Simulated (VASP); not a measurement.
OSZICAR of a VASP run on Tm (hcp):

File OSZICAR:
```
       N       E                     dE             d eps       ncg     rms          rms(c)
DAV:   1     0.668819761025E+02    0.66882E+02   -0.85182E+03  1984   0.130E+03
DAV:   2     0.196460067851E+01   -0.64917E+02   -0.63855E+02  2032   0.382E+02
DAV:   3    -0.246776521599E+01   -0.44324E+01   -0.41479E+01  3225   0.600E+01
DAV:   4    -0.262049205668E+01   -0.15273E+00   -0.14641E+00  3190   0.926E+00
DAV:   5    -0.262267461496E+01   -0.21826E-02   -0.21468E-02  2835   0.883E-01    0.221E+01
DAV:   6    -0.265592492366E+01   -0.33250E-01   -0.36493E-02  3224   0.202E+00    0.132E+01
DAV:   7    -0.266996837256E+01   -0.14043E-01   -0.92664E-02  2933   0.354E+00    0.584E-01
DAV:   8    -0.267022067415E+01   -0.25230E-03   -0.75026E-03  2713   0.916E-01    0.547E-01
DAV:   9    -0.267029443718E+01   -0.73763E-04   -0.36898E-04  3129   0.242E-01    0.243E-02
DAV:  10    -0.267030698453E+01   -0.12547E-04   -0.59627E-05  3061   0.810E-02    0.629E-02
DAV:  11    -0.267031157319E+01   -0.45887E-05   -0.73571E-06  2617   0.262E-02    0.277E-03
DAV:  12    -0.267031219710E+01   -0.62391E-06   -0.29067E-07  2201   0.558E-03    0.103E-03
DAV:  13    -0.267031225089E+01   -0.53799E-07   -0.28556E-08  1468   0.232E-03
   1 F= -.26703123E+01 E0= -.26695688E+01  d E =-.267031E+01
       N       E                     dE             d eps       ncg     rms          rms(c)
DAV:   1    -0.267044585259E+01   -0.13366E-03   -0.42390E-03  2186   0.513E-01    0.500E-02
DAV:   2    -0.267038647862E+01    0.59374E-04   -0.15599E-04  2980   0.164E-01    0.287E-02
DAV:   3    -0.267035665553E+01    0.29823E-04   -0.35541E-05  2916   0.546E-02    0.143E-02
DAV:   4    -0.267035710862E+01   -0.45309E-06   -0.59858E-06  2856   0.204E-02    0.586E-03
DAV:   5    -0.267035720240E+01   -0.93778E-07   -0.20002E-07  1624   0.512E-03
   2 F= -.26703572E+01 E0= -.26696372E+01  d E =-.449515E-04
```

### Question
Which electronic solver shows in the log?

### Answer
It is blocked Davidson (ALGO = Normal, or the opening steps of other solvers). The INCAR had ALGO = Normal.

### Question
Can the final energy be trusted as converged?

### Answer
Self-consistency was reached. It stopped with EDIFF = 1E-7, NELM = 100, NSW = 30 and EDIFFG = -0.01 after 2 ionic steps (vdW-DF2, plane waves, VASP's PBE PAW potentials (set 64)). The 4f electrons are frozen in the core of the lanthanide potential, so the 4f levels and their magnetism are missing.

The compound is Tm in the hcp structure. This run relaxes the cell's shape and the atoms at fixed volume. Symmetry was kept, so distortions that lower it aren't found.
